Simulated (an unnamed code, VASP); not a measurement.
# KVB3 in VASP and in the unnamed code

Contents of INCAR:

```
SYSTEM = KVB3
PREC     = Accurate       ! precision mode
ENCUT    = 520            ! plane-wave cutoff, eV
EDIFF    = 1E-7           ! SCF threshold, eV
ISMEAR   = -1             ! smearing method
SIGMA    = 0.05           ! smearing width, eV
LREAL    = .False.        ! projectors in reciprocal space
LASPH    = .True.         ! aspherical terms in the spheres
NELM     = 100            ! most SCF steps
ALGO     = Normal         ! electronic algorithm
ISIF     = 2              ! what is computed and relaxed
LWAVE    = .False.        ! write WAVECAR
LCHARG   = .False.        ! write CHGCAR
GGA      = PE             ! functional
NBANDS   = 24             ! bands
```

Contents of KPOINTS:

```
Automatic mesh
0
Gamma
  5 5 5
  0 0 0
```

File POSCAR:

```
KVB3
1.0
    3.9334650000      0.0000000000      0.0000000000
    0.0000000000      3.9334650000      0.0000000000
    0.0000000000      0.0000000000      3.9334650000
V B K
1 3 1
Direct
    0.5000000000      0.5000000000      0.5000000000
    0.5000000000      0.5000000000      0.0000000000
    0.0000000000      0.5000000000      0.5000000000
    0.5000000000      0.0000000000      0.5000000000
    0.0000000000      0.0000000000      0.0000000000
```

Input for the unnamed code:

```yaml
crystal:
  lattice:
    - [3.933465, 0.0, 0.0]
    - [0.0, 3.933465, 0.0]
    - [0.0, 0.0, 3.933465]
  atoms:
    - { symbol: V, position: [0.5, 0.5, 0.5] }
    - { symbol: B, position: [0.5, 0.5, 0.0] }
    - { symbol: B, position: [0.0, 0.5, 0.5] }
    - { symbol: B, position: [0.5, 0.0, 0.5] }
    - { symbol: K, position: [0.0, 0.0, 0.0] }
  symmetry: { tolerance: 0.0003 }
kpoints:
  mp_grid: { grid: [5, 5, 5], shift: [0, 0, 0] }
magnetization:
  spin_polarized: false
scf:
  occupations: { method: fermi_dirac, width: 0.05 }
  eigensolver: { kind: davidson }
hamiltonian:
  pseudopotentials: { kind: paw }
  xc: pbe
basis:
  ecutwfc: 420
  precision: f64
output:
  forces: true
  stress: true
  eigenvalues: true
```

The cell was built by a generator and needn't be a form met in nature.

Alike in both runs: task single point; functional PBE; k mesh 5 × 5 × 5; occupations fermi-dirac, width 0.05 eV; no spin polarisation.

```csv
,VASP,unnamed code
version,VASP 6.6.1,unnamed code
potentials or method,"VASP PAW PBE potentials, release 64 (V_sv, B, K_sv)",PAW plane waves
plane-wave cutoff (eV),520,420
valence electrons in the cell,31,31
```

```tsv
	VASP	unnamed code	unnamed code less VASP
gap on the k mesh at the Fermi level (eV)	none	none	-
pressure (GPa)	27.0	26.6	-0.34
```

A gap of «none» marks a metal or a gap that the smearing closes.

Caveats: so large a pressure means that the cell lies far from this level's equilibrium, or that cutoff or potentials fall short (VASP).
